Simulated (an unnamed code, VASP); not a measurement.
## Two plane-wave programs on GeRh

```
Ge Rh
1.0
     0.00000    2.53051    2.53051
     2.53051    0.00000    2.53051
     2.53051    2.53051    0.00000
Ge Rh
1 1
Direct
  0.00000 0.00000 0.00000
  0.50000 0.50000 0.50000
```

Alike in both runs: functional PBE; k mesh 6 × 6 × 6; occupations gaussian, width 0.1 eV; no spin polarisation.

The unnamed code relaxed the structure, and its values are those at the end. VASP's run is a single point on that final structure, the one shown.

```csv
,VASP,unnamed code
version,VASP 6.6.1,unnamed code
potentials or method,"VASP PAW PBE potentials, release 64 (Ge_d, Rh_pv), cutoff 500 eV","scalar-relativistic, plane waves, PAW"
valence electrons in the cell,29,31
```

```tsv
	VASP	unnamed code	unnamed code less VASP
gap on the k mesh at the Fermi level (eV)	none	none	-
pressure (GPa)	0.1	0.0	-0.13
```

A gap of «none» marks a metal or a gap that the smearing closes. The functional is the same, so the differences come from potentials, cutoffs and numerics. VASP's potentials hold 29 valence electrons a cell and the unnamed code's 31, so a difference there can come from the potentials and not from the codes.

How long it took:

|  | unnamed code | VASP |
| --- | --- | --- |
| wall time | 4.8 s | not given |
| run on | 1 thread | 1 core |
| processor | Arm Neoverse V1 | Intel Xeon 6455B |
| launch command | `dft run input.yaml --threads 1 --pin off --max-ram 2048MiB --backend cpu --events-out ev --progress --plain --runs-dir out` | `mpirun -np 1 vasp_std > vasp.out` |

Each time is that of a single run on a shared host, so it is rough. The unnamed code's time covers its whole relaxation, of 5 steps. The unnamed code was a development build. These times show the scale of the cost.
